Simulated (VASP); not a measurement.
Calculation: PBE GGA, VASP's PBE PAW potentials (set 64) (plane waves; VASP).

VASP input:

POSCAR:
```
Zn32S31
1
   10.8925962364     0.0000000000     0.0000000000
    0.0000000000    10.8925962364    -0.0000000000
   -0.0000000000    -0.0000000000    10.8925962364
Zn S
32 31
Direct
  0.5000000000   0.0000000000   0.0000000000
  0.7500000000   0.2500000000   0.0000000000
  0.7500000000   0.0000000000   0.2500000000
  0.0000000000   0.0000000000   0.0000000000
  0.2500000000   0.2500000000   0.0000000000
  0.5000000000   0.5000000000   0.0000000000
  0.7500000000   0.7500000000   0.0000000000
  0.2500000000   0.0000000000   0.2500000000
  0.5018710000   0.2545450000   0.2512640000
  0.7455480000   0.4966690000   0.2513430000
  0.5000000000   0.0000000000   0.5000000000
  0.7545720000   0.2463040000   0.5027420000
  0.7500000000   0.0000000000   0.7500000000
  0.0000000000   0.5000000000   0.0000000000
  0.2500000000   0.7500000000   0.0000000000
  0.0000000000   0.2500000000   0.2500000000
  0.2500000000   0.5000000000   0.2500000000
  0.5000000000   0.7500000000   0.2500000000
  0.0000000000   0.0000000000   0.5000000000
  0.2500000000   0.2500000000   0.5000000000
  0.5032770000   0.4954770000   0.4965310000
  0.7500000000   0.7500000000   0.5000000000
  0.2500000000   0.0000000000   0.7500000000
  0.5000000000   0.2500000000   0.7500000000
  0.7500000000   0.5000000000   0.7500000000
  0.0000000000   0.7500000000   0.2500000000
  0.0000000000   0.5000000000   0.5000000000
  0.2500000000   0.7500000000   0.5000000000
  0.0000000000   0.2500000000   0.7500000000
  0.2500000000   0.5000000000   0.7500000000
  0.5000000000   0.7500000000   0.7500000000
  0.0000000000   0.7500000000   0.7500000000
  0.6250000000   0.1250000000   0.1250000000
  0.8750000000   0.3750000000   0.1250000000
  0.8750000000   0.1250000000   0.3750000000
  0.1250000000   0.1250000000   0.1250000000
  0.3750000000   0.3750000000   0.1250000000
  0.6250000000   0.6250000000   0.1250000000
  0.8750000000   0.8750000000   0.1250000000
  0.3750000000   0.1250000000   0.3750000000
  0.8750000000   0.6250000000   0.3750000000
  0.6250000000   0.1250000000   0.6250000000
  0.8750000000   0.3750000000   0.6250000000
  0.8750000000   0.1250000000   0.8750000000
  0.1250000000   0.6250000000   0.1250000000
  0.3750000000   0.8750000000   0.1250000000
  0.1250000000   0.3750000000   0.3750000000
  0.3750000000   0.6250000000   0.3750000000
  0.6250000000   0.8750000000   0.3750000000
  0.1250000000   0.1250000000   0.6250000000
  0.3750000000   0.3750000000   0.6250000000
  0.6250000000   0.6250000000   0.6250000000
  0.8750000000   0.8750000000   0.6250000000
  0.3750000000   0.1250000000   0.8750000000
  0.6250000000   0.3750000000   0.8750000000
  0.8750000000   0.6250000000   0.8750000000
  0.1250000000   0.8750000000   0.3750000000
  0.1250000000   0.6250000000   0.6250000000
  0.3750000000   0.8750000000   0.6250000000
  0.1250000000   0.3750000000   0.8750000000
  0.3750000000   0.6250000000   0.8750000000
  0.6250000000   0.8750000000   0.8750000000
  0.1250000000   0.8750000000   0.8750000000
```

**INCAR**
```
SYSTEM=Zn32S31
PREC=Normal; ENCUT=400; LREAL=Auto
LASPH=.TRUE.; ISYM=0
EDIFF=1E-5; NELM=100; NELMIN=4
ALGO=Fast; LMAXMIX=4
ISMEAR=0; SIGMA=0.05
GGA=PE
ISPIN=2; MAGMOM=63*0.0317; NUPDOWN=2
IBRION=2; NSW=60; ISIF=2
EDIFFG=-0.03
LWAVE=.FALSE.; LCHARG=.FALSE.; LORBIT=10
```

### KPOINTS
```
Automatic mesh
0
Gamma
1 1 1
0 0 0
```

POTCAR, in this order: Zn S (PBE.64 set). Program: vasp_gam.

Output

**OSZICAR**
```
...
RMM:   5    -0.208869858028E+03    0.77389E-03   -0.66466E-03  1380   0.163E-01    0.115E-01
RMM:   6    -0.208870051487E+03   -0.19346E-03   -0.20675E-03  1423   0.796E-02    0.100E-01
RMM:   7    -0.208870013125E+03    0.38362E-04   -0.50353E-04  1460   0.424E-02    0.586E-02
RMM:   8    -0.208870021224E+03   -0.80987E-05   -0.28886E-04  1314   0.250E-02    0.290E-02
RMM:   9    -0.208870020259E+03    0.96485E-06   -0.51899E-05  1033   0.161E-02
   3 F= -.20887002E+03 E0= -.20887002E+03  d E =-.258593E+00  mag=     2.0000
       N       E                     dE             d eps       ncg     rms          rms(c)
DAV:   1    -0.208910987412E+03   -0.40966E-01   -0.17557E+01  1472   0.668E+00    0.664E-01
RMM:   2    -0.208917323388E+03   -0.63360E-02   -0.76156E-02  1373   0.591E-01    0.270E-01
RMM:   3    -0.208918183179E+03   -0.85979E-03   -0.13050E-02  1387   0.237E-01    0.150E-01
RMM:   4    -0.208918216477E+03   -0.33298E-04   -0.28334E-03  1393   0.126E-01    0.136E-01
RMM:   5    -0.208918154825E+03    0.61652E-04   -0.11169E-03  1374   0.584E-02    0.501E-02
RMM:   6    -0.208918154985E+03   -0.15987E-06   -0.19748E-04  1399   0.255E-02    0.394E-02
RMM:   7    -0.208918145593E+03    0.93918E-05   -0.72585E-05  1141   0.157E-02
   4 F= -.20891815E+03 E0= -.20891815E+03  d E =-.481253E-01  mag=     2.0000
       N       E                     dE             d eps       ncg     rms          rms(c)
DAV:   1    -0.208927000538E+03   -0.88456E-02   -0.86571E+01  1408   0.150E+01    0.146E+00
RMM:   2    -0.208966093467E+03   -0.39093E-01   -0.45832E-01  1373   0.151E+00    0.587E-01
RMM:   3    -0.208970672990E+03   -0.45795E-02   -0.70602E-02  1390   0.565E-01    0.342E-01
RMM:   4    -0.208970928908E+03   -0.25592E-03   -0.14266E-02  1388   0.289E-01    0.300E-01
RMM:   5    -0.208970577808E+03    0.35110E-03   -0.53940E-03  1374   0.133E-01    0.103E-01
RMM:   6    -0.208970596747E+03   -0.18939E-04   -0.10703E-03  1422   0.647E-02    0.889E-02
RMM:   7    -0.208970569385E+03    0.27362E-04   -0.33268E-04  1432   0.347E-02    0.555E-02
RMM:   8    -0.208970572169E+03   -0.27842E-05   -0.34638E-04  1368   0.298E-02    0.219E-02
RMM:   9    -0.208970568288E+03    0.38819E-05   -0.64836E-05  1121   0.185E-02
   5 F= -.20897057E+03 E0= -.20897057E+03  d E =-.100548E+00  mag=     2.0000
       N       E                     dE             d eps       ncg     rms          rms(c)
DAV:   1    -0.208970907174E+03   -0.33500E-03   -0.36830E+00  1528   0.307E+00    0.293E-01
RMM:   2    -0.208972171184E+03   -0.12640E-02   -0.15173E-02  1373   0.259E-01    0.121E-01
RMM:   3    -0.208972352530E+03   -0.18135E-03   -0.26913E-03  1388   0.106E-01    0.689E-02
RMM:   4    -0.208972359283E+03   -0.67527E-05   -0.57964E-04  1390   0.561E-02    0.615E-02
RMM:   5    -0.208972349686E+03    0.95971E-05   -0.23849E-04  1361   0.267E-02    0.226E-02
RMM:   6    -0.208972349650E+03    0.35929E-07   -0.42622E-05  1000   0.121E-02
   6 F= -.20897235E+03 E0= -.20897235E+03  d E =-.102329E+00  mag=     2.0000
       N       E                     dE             d eps       ncg     rms          rms(c)
DAV:   1    -0.208985317204E+03   -0.12968E-01   -0.36511E+01  1416   0.927E+00    0.118E+00
RMM:   2    -0.209008991033E+03   -0.23674E-01   -0.25960E-01  1373   0.106E+00    0.370E-01
RMM:   3    -0.209012939835E+03   -0.39488E-02   -0.46003E-02  1397   0.444E-01    0.291E-01
RMM:   4    -0.209013335782E+03   -0.39595E-03   -0.94858E-03  1397   0.225E-01    0.273E-01
RMM:   5    -0.209013056265E+03    0.27952E-03   -0.34188E-03  1374   0.110E-01    0.626E-02
RMM:   6    -0.209013112161E+03   -0.55896E-04   -0.64368E-04  1384   0.509E-02    0.617E-02
RMM:   7    -0.209013067136E+03    0.45024E-04   -0.17117E-04  1310   0.270E-02    0.365E-02
RMM:   8    -0.209013053591E+03    0.13545E-04   -0.33993E-04  1390   0.248E-02    0.135E-02
RMM:   9    -0.209013050513E+03    0.30785E-05   -0.45775E-05  1054   0.145E-02
   7 F= -.20901305E+03 E0= -.20901305E+03  d E =-.407009E-01  mag=     2.0000
       N       E                     dE             d eps       ncg     rms          rms(c)
DAV:   1    -0.209005245840E+03    0.78078E-02   -0.25694E+01  1424   0.781E+00    0.992E-01
RMM:   2    -0.209021468305E+03   -0.16222E-01   -0.17799E-01  1373   0.874E-01    0.310E-01
RMM:   3    -0.209024223589E+03   -0.27553E-02   -0.32142E-02  1395   0.371E-01    0.244E-01
RMM:   4    -0.209024505791E+03   -0.28220E-03   -0.67032E-03  1400   0.189E-01    0.229E-01
RMM:   5    -0.209024318454E+03    0.18734E-03   -0.24521E-03  1374   0.931E-02    0.542E-02
RMM:   6    -0.209024352918E+03   -0.34464E-04   -0.44561E-04  1379   0.426E-02    0.511E-02
RMM:   7    -0.209024321487E+03    0.31431E-04   -0.12368E-04  1282   0.228E-02    0.302E-02
RMM:   8    -0.209024311937E+03    0.95497E-05   -0.21392E-04  1305   0.199E-02    0.100E-02
RMM:   9    -0.209024311109E+03    0.82821E-06   -0.30968E-05   995   0.125E-02
   8 F= -.20902431E+03 E0= -.20902431E+03  d E =-.519615E-01  mag=     2.0000
       N       E                     dE             d eps       ncg     rms          rms(c)
DAV:   1    -0.209022772289E+03    0.15396E-02   -0.19758E+01  1416   0.765E+00    0.108E+00
RMM:   2    -0.209038516103E+03   -0.15744E-01   -0.17935E-01  1373   0.872E-01    0.291E-01
RMM:   3    -0.209041638451E+03   -0.31223E-02   -0.34676E-02  1406   0.371E-01    0.293E-01
RMM:   4    -0.209041840406E+03   -0.20196E-03   -0.62112E-03  1400   0.186E-01    0.262E-01
RMM:   5    -0.209041625818E+03    0.21459E-03   -0.28282E-03  1372   0.984E-02    0.716E-02
RMM:   6    -0.209041677599E+03   -0.51781E-04   -0.54734E-04  1401   0.445E-02    0.754E-02
RMM:   7    -0.209041625026E+03    0.52573E-04   -0.98207E-05  1282   0.210E-02    0.544E-02
RMM:   8    -0.209041581833E+03    0.43193E-04   -0.28934E-04  1394   0.203E-02    0.148E-02
RMM:   9    -0.209041584030E+03   -0.21971E-05   -0.27666E-05   931   0.118E-02
   9 F= -.20904158E+03 E0= -.20904158E+03  d E =-.172729E-01  mag=     2.0000
       N       E                     dE             d eps       ncg     rms          rms(c)
DAV:   1    -0.209041414143E+03    0.16769E-03   -0.10004E+00  1480   0.172E+00    0.247E-01
RMM:   2    -0.209042197231E+03   -0.78309E-03   -0.89628E-03  1373   0.192E-01    0.671E-02
RMM:   3    -0.209042360002E+03   -0.16277E-03   -0.17814E-03  1406   0.834E-02    0.652E-02
RMM:   4    -0.209042370645E+03   -0.10643E-04   -0.32041E-04  1390   0.419E-02    0.577E-02
RMM:   5    -0.209042361628E+03    0.90172E-05   -0.14033E-04  1241   0.220E-02    0.156E-02
RMM:   6    -0.209042364406E+03   -0.27777E-05   -0.26966E-05   889   0.101E-02
  10 F= -.20904236E+03 E0= -.20904236E+03  d E =-.180533E-01  mag=     2.0000
       N       E                     dE             d eps       ncg     rms          rms(c)
DAV:   1    -0.209042310738E+03    0.50890E-04   -0.79596E-02  1498   0.488E-01    0.791E-02
RMM:   2    -0.209042372810E+03   -0.62072E-04   -0.79928E-04  1374   0.575E-02    0.225E-02
RMM:   3    -0.209042389574E+03   -0.16764E-04   -0.17633E-04  1323   0.253E-02    0.189E-02
RMM:   4    -0.209042390703E+03   -0.11289E-05   -0.31193E-05   976   0.134E-02
  11 F= -.20904239E+03 E0= -.20904239E+03  d E =-.180796E-01  mag=     2.0000
       N       E                     dE             d eps       ncg     rms          rms(c)
DAV:   1    -0.209041929912E+03    0.45966E-03   -0.15259E+00  1400   0.219E+00    0.486E-01
RMM:   2    -0.209044883671E+03   -0.29538E-02   -0.33330E-02  1374   0.355E-01    0.122E-01
RMM:   3    -0.209045421460E+03   -0.53779E-03   -0.62015E-03  1389   0.154E-01    0.122E-01
RMM:   4    -0.209045463085E+03   -0.41625E-04   -0.11909E-03  1407   0.801E-02    0.103E-01
RMM:   5    -0.209045424782E+03    0.38303E-04   -0.35665E-04  1374   0.428E-02    0.243E-02
RMM:   6    -0.209045438550E+03   -0.13768E-04   -0.10677E-04  1246   0.196E-02    0.198E-02
RMM:   7    -0.209045435820E+03    0.27301E-05   -0.17091E-05   818   0.877E-03
  12 F= -.20904544E+03 E0= -.20904544E+03  d E =-.304512E-02  mag=     2.0000
```

**OUTCAR**
```
------------------------ aborting loop because EDIFF is reached ----------------------------------------
  FORCE on cell =-STRESS in cart. coord.  units (eV):
  Direction    XX          YY          ZZ          XY          YZ          ZX
  --------------------------------------------------------------------------------------
  Total        6.9864132      6.9877050      6.9545026     -0.1100587     -0.0425533      0.0687360
  in kB        8.6610518      8.6626532      8.6214922     -0.1364397     -0.0527533      0.0852120
  external PRESSURE =       8.6483991 kB  Pullay stress =       0.0000000 kB
  volume of cell :     1292.39
      direct lattice vectors                 reciprocal lattice vectors
    10.892596236  0.000000000  0.000000000     0.091805478  0.000000000  0.000000000
     0.000000000 10.892596236  0.000000000     0.000000000  0.091805478  0.000000000
     0.000000000  0.000000000 10.892596236     0.000000000  0.000000000  0.091805478
  FREE ENERGIE OF THE ION-ELECTRON SYSTEM (eV)
  ---------------------------------------------------
  free  energy   TOTEN  =      -209.0454358196 eV

  energy  without entropy=     -209.0454358196  energy(sigma->0) =     -209.04543582

 total charge

# of ion       s       p       d       tot
------------------------------------------
    1        0.513   0.454   9.796  10.764
    2        0.519   0.459   9.797  10.775
    3        0.520   0.459   9.797  10.776
    4        0.515   0.450   9.796  10.761
    5        0.513   0.456   9.796  10.765
    6        0.520   0.459   9.797  10.776
    7        0.513   0.456   9.796  10.766
    8        0.513   0.455   9.796  10.765
    9        0.539   0.424   9.785  10.748
   10        0.539   0.423   9.785  10.748
   11        0.520   0.459   9.797  10.776
   12        0.544   0.432   9.786  10.762
   13        0.513   0.456   9.796  10.765
   14        0.513   0.454   9.796  10.764
   15        0.515   0.451   9.796  10.761
   16        0.520   0.459   9.797  10.775
   17        0.520   0.460   9.797  10.777
   18        0.520   0.460   9.797  10.777
   19        0.513   0.455   9.796  10.764
   20        0.519   0.460   9.797  10.776
   21        0.539   0.424   9.785  10.748
   22        0.519   0.460   9.797  10.776
   23        0.515   0.451   9.796  10.762
   24        0.520   0.459   9.797  10.776
   25        0.520   0.460   9.797  10.776
   26        0.513   0.455   9.796  10.765
   27        0.520   0.459   9.797  10.776
   28        0.513   0.456   9.797  10.766
   29        0.513   0.456   9.796  10.765
   30        0.513   0.455   9.796  10.765
   31        0.513   0.455   9.796  10.765
   32        0.515   0.451   9.796  10.762
   33        1.320   2.425   0.000   3.745
   34        1.320   2.425   0.000   3.745
   35        1.320   2.426   0.000   3.746
   36        1.319   2.429   0.000   3.748
   37        1.320   2.426   0.000   3.746
   38        1.320   2.426   0.000   3.746
   39        1.319   2.429   0.000   3.748
   40        1.320   2.425   0.000   3.745
   41        1.320   2.425   0.000   3.745
   42        1.320   2.426   0.000   3.746
   43        1.320   2.426   0.000   3.746
   44        1.319   2.429   0.000   3.748
   45        1.319   2.430   0.000   3.748
   46        1.319   2.430   0.000   3.748
   47        1.319   2.434   0.000   3.753
   48        1.320   2.426   0.000   3.746
   49        1.319   2.434   0.000   3.753
   50        1.319   2.429   0.000   3.748
   51        1.320   2.426   0.000   3.745
   52        1.320   2.426   0.000   3.745
   53        1.319   2.429   0.000   3.748
   54        1.319   2.429   0.000   3.748
   55        1.319   2.433   0.000   3.753
   56        1.319   2.429   0.000   3.748
   57        1.319   2.425   0.000   3.743
   58        1.319   2.429   0.000   3.748
   59        1.319   2.429   0.000   3.748
   60        1.319   2.425   0.000   3.743
   61        1.319   2.430   0.000   3.748
   62        1.319   2.425   0.000   3.743
   63        1.320   2.427   0.000   3.747
--------------------------------------------------
tot         57.510  89.745 313.445 460.699

 magnetization (x)

# of ion       s       p       d       tot
------------------------------------------
    1        0.009   0.002   0.000   0.011
    2        0.014   0.001  -0.001   0.014
    3        0.015   0.001  -0.001   0.015
    4        0.012   0.001  -0.001   0.012
    5        0.009   0.002   0.000   0.011
    6        0.014   0.001  -0.000   0.014
    7        0.009   0.002   0.000   0.011
    8        0.009   0.002   0.000   0.011
    9        0.017   0.031  -0.001   0.047
   10        0.017   0.031  -0.001   0.047
   11        0.015   0.001  -0.001   0.015
   12        0.013   0.025  -0.000   0.038
   13        0.008   0.001   0.000   0.010
   14        0.009   0.002   0.000   0.011
   15        0.012   0.000  -0.001   0.012
   16        0.015   0.001  -0.001   0.015
   17        0.014   0.001  -0.000   0.014
   18        0.014   0.001  -0.000   0.014
...
```
(Selected blocks of OUTCAR.)

File CONTCAR:
```
Zn32S31
   1.00000000000000
    10.8925962363999993    0.0000000000000000    0.0000000000000000
     0.0000000000000000   10.8925962363999993    0.0000000000000000
     0.0000000000000000    0.0000000000000000   10.8925962363999993
  Zn              S
    32    31
Direct
     0.4996571818844877    0.9999472900963754    0.9998935707439516
     0.7498814358244317    0.2501305981005197    0.9984258609275483
     0.7495837330076701    0.9981883738713638    0.2500935517219467
     0.9999125081883967    0.0001100473052879    0.0001299751545645
     0.2500634394778319    0.2496894683259053    0.9999233125221965
     0.4999979957461999    0.4999983550889782    0.9982547623361870
     0.7502964753698629    0.7498876752686049    0.9999638013067046
     0.2500367587773836    0.9999974860287043    0.2497097939809990
     0.4877954299983620    0.2384820319871562    0.2377116305453795
     0.7612910068502892    0.5118745667599299    0.2380667259338759
     0.5001484383047197    0.9983002653287218    0.4995723409548600
     0.7665427089658894    0.2334999375773787    0.5164260268235789
     0.7502079483838541    0.9992705162741207    0.7505625267617529
     0.0000636449399396    0.5002762702847031    0.9999282869447312
     0.2499676609140412    0.7500263214964584    0.0000998695243637
     0.0018644461479704    0.2503632401243673    0.2500795004539367
     0.2485388708704981    0.5000512077291053    0.2499785113237781
     0.4999931161720785    0.7513140104462540    0.2499709972239208
     0.0005974015643620    0.9993388946216396    0.5002019921799725
     0.2487494177720527    0.2501239000011648    0.4998965814832658
     0.4883823618772605    0.5116443469346579    0.5109705318769620
     0.7498626750221909    0.7512201990814921    0.4998562487423040
     0.2500968588250662    0.0000364879530980    0.7500065166927714
     0.5000170188551599    0.2503792930511882    0.7514549178060431
     0.7495995566035907    0.4999328729146872    0.7514874038749025
     0.9998721667338842    0.7499250617128388    0.2496890608554778
     0.0017287585657919    0.4998810913865939    0.4996151175429376
     0.2500729538209662    0.7499191083209918    0.5004423234426227
     0.0007186210835335    0.2497316252929788    0.7505491145947059
     0.2500857385080374    0.5004022678258861    0.7498390205975581
     0.4995676720007984    0.7499516864172556    0.7498135876609592
     0.9999303555814730    0.7499072713586921    0.7500039708069156
     0.6263669382051004    0.1253588337614174    0.1253176644871609
     0.8746047766387061    0.3736251106394738    0.1253834260559857
     0.8753393675234399    0.1246463134224025    0.3732030367819789
     0.1254588614854272    0.1253581993744505    0.1253793260687844
     0.3750873556589606    0.3767627861061334    0.1249888643692678
     0.6233449057105189    0.6247506482897850    0.1250421448353297
     0.8745669941594474    0.8745768185636510    0.1253647107918342
     0.3754082837202837    0.1254046773440081    0.3764444551281757
     0.8745717988441265    0.6245363087521686    0.3765016643368533
     0.6232993447179253    0.1246753041223951    0.6252199575262326
     0.8753460487202664    0.3767715326210787    0.6252732042584435
     0.8746566053377982    0.1252828909464392    0.8745752832630665
     0.1244866743746308    0.6248243035385278    0.1253280919587591
     0.3752086293969210    0.8753863632591520    0.1253541190433185
     0.1253330619374089    0.3750560808936760    0.3749774132458281
     0.3750813336836478    0.6249086804012922    0.3734189610054405
     0.6249034206756133    0.8746593222502611    0.3749487666774447
     0.1247860462949697    0.1252507291428605    0.6246810060188982
     0.3754810454049987    0.3737541549167728    0.6244428083401875
     0.6262682285921698    0.6245210497048337    0.6244845805844604
     0.8746717372307669    0.8751487341381816    0.6246785163667740
     0.3752914688022723    0.1253413964054294    0.8752332722491791
     0.6249946245923269    0.3749918428887239    0.8749411659072094
     0.8745974170946986    0.6247021652973553    0.8752492351653713
     0.1252837384078407    0.8746155927896413    0.3747938330092718
     0.1253452396837170    0.6247678438162367    0.6246970639495100
     0.3752625818304187    0.8746662675141944    0.6246654568927410
     0.1252890403422849    0.3751909860312785    0.8751114205126259
     0.3751161743349523    0.6248923181136603    0.8744241503367955
     0.6248234307115018    0.8746552348393556    0.8751115786406974
     0.1248684692487869    0.8751107411480639    0.8750273888506928
```

### OUTCAR
```
 val. band max:        4.0296154739   @ k =   0.0000   0.0000   0.0000

 cond. band min:       3.2971163649   @ k =   0.0000   0.0000   0.0000


 Fermi energy:         4.2780433103

 spin component 1

 k-point     1 :       0.0000    0.0000    0.0000
  band No.  band energies     occupation
      1     -11.2274      1.00000
      2     -10.7508      1.00000
      3     -10.7397      1.00000
      4     -10.7387      1.00000
      5     -10.7025      1.00000
      6     -10.7019      1.00000
      7     -10.6056      1.00000
      8     -10.4748      1.00000
      9     -10.4734      1.00000
     10     -10.4731      1.00000
     11     -10.4168      1.00000
     12     -10.4156      1.00000
     13     -10.4067      1.00000
     14     -10.3725      1.00000
     15     -10.3707      1.00000
     16     -10.3705      1.00000
     17     -10.3552      1.00000
     18     -10.3537      1.00000
     19     -10.2934      1.00000
     20     -10.2931      1.00000
     21     -10.2923      1.00000
     22     -10.2854      1.00000
     23     -10.1784      1.00000
     24     -10.1169      1.00000
     25     -10.1163      1.00000
     26     -10.0451      1.00000
     27     -10.0450      1.00000
     28     -10.0424      1.00000
     29      -9.9930      1.00000
     30      -9.9927      1.00000
     31      -9.9682      1.00000
     32      -4.6421      1.00000
     33      -4.6416      1.00000
     34      -4.6183      1.00000
     35      -4.6107      1.00000
     36      -4.6092      1.00000
     37      -4.6061      1.00000
     38      -4.5842      1.00000
     39      -4.5744      1.00000
     40      -4.5733      1.00000
     41      -4.5635      1.00000
     42      -4.5616      1.00000
     43      -4.5490      1.00000
     44      -4.5072      1.00000
     45      -4.5067      1.00000
     46      -4.4914      1.00000
     47      -4.4876      1.00000
     48      -4.4872      1.00000
     49      -4.4860      1.00000
...
```

The supercell is sampled at Γ alone, which is coarse: total energies, pressure and levels can be off, energies of defects by several tenths of an eV.

The cell is a supercell with a defect, built from ZnS (zinc blende): vac_S, a neutral sulfur vacancy. NUPDOWN=2 holds it in a triplet, which is an excited state: the highest filled spin-up level (4.03 eV) lies above the lowest empty spin-down level (3.30 eV). The energy and the relaxed geometry are those of this triplet, not of the closed-shell ground state.
